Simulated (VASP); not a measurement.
OSZICAR of a VASP run on S:

OSZICAR:
```
       N       E                     dE             d eps       ncg     rms           ort
SDA:   1    -0.715573421793E+00   -0.71557E+00    0.00000E+00     8   0.609E-05   0.000E+00
CGA:   2    -0.715574028869E+00   -0.60708E-06   -0.60793E-06     8   0.481E-06  -0.218E-08
   1 F= -.71557403E+00 E0= -.71171748E+00  d E =-.771310E-02  mag=     2.0000
```

Task: Which electronic solver shows in the log?

Result: It is steepest descent (the opening step of the all-band solvers) and then all-band conjugate gradients (ALGO = All or Conjugate). The INCAR had ALGO = All.

Task: How was spin treated?

Result: Collinear spin (ISPIN = 2): the summary line carries one mag value, 2.00 μB in the cell.

Task: Can the final energy be trusted as converged?

Result: The calculation finished and met its thresholds. It stopped with EDIFF = 1E-6, NELM = 200 (LDA (Ceperley-Alder, Perdew-Zunger), plane waves, VASP's LDA PAW potentials (set 64)). The atom may not be in its lowest state.

The cell is a free atom in a box. The total moment is held at 2 μB (NUPDOWN), which is the triplet expected from Hund's rule. The single minority-spin p electron is spread evenly over the three p levels, about a third in each, so a state with whole occupations may lie lower. The run started from saved orbitals, which is why two steps were enough.
